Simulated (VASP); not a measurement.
OSZICAR of a VASP run on MgSe (space group F-43m):

### OSZICAR
```
       N       E                     dE             d eps       ncg     rms          rms(c)
DAV:   1     0.218786285120E+02    0.21879E+02   -0.28114E+03   464   0.612E+02
DAV:   2    -0.667748805354E+01   -0.28556E+02   -0.27930E+02   592   0.930E+01
DAV:   3    -0.787144834740E+01   -0.11940E+01   -0.11940E+01   568   0.260E+01
DAV:   4    -0.787680854598E+01   -0.53602E-02   -0.53602E-02   736   0.201E+00
DAV:   5    -0.787681162950E+01   -0.30835E-05   -0.30835E-05   568   0.418E-02    0.297E+00
RMM:   6    -0.754679470752E+01    0.33002E+00   -0.40011E-01   464   0.339E+00    0.181E+00
RMM:   7    -0.751554465852E+01    0.31250E-01   -0.26035E-01   464   0.288E+00    0.964E-01
RMM:   8    -0.752132127393E+01   -0.57766E-02   -0.18988E-02   464   0.994E-01    0.348E-01
RMM:   9    -0.751944737560E+01    0.18739E-02   -0.33057E-03   464   0.381E-01    0.124E-01
RMM:  10    -0.751969630401E+01   -0.24893E-03   -0.15139E-03   464   0.248E-01    0.118E-01
RMM:  11    -0.751960806383E+01    0.88240E-04   -0.12410E-04   464   0.906E-02    0.356E-02
RMM:  12    -0.751959913401E+01    0.89298E-05   -0.42624E-05   455   0.469E-02
   1 F= -.75195991E+01 E0= -.75195991E+01  d E =-.751960E+01
```

Which electronic solver shows in the log?

It is blocked Davidson (ALGO = Normal, or the opening steps of other solvers) and then RMM-DIIS (ALGO = Fast or VeryFast). The INCAR had ALGO = Fast.

Can the final energy be trusted as converged?

Self-consistency was reached. It stopped with EDIFF = 1E-5, NELM = 100, NSW = 20 and EDIFFG = -0.03 after 1 ionic step (PBE GGA, plane waves, VASP's PBE PAW potentials (set 64)).

The structure comes from a computed database's MgSe entry (F-43m); how it stands against other phases isn't given here. It was relaxed first.
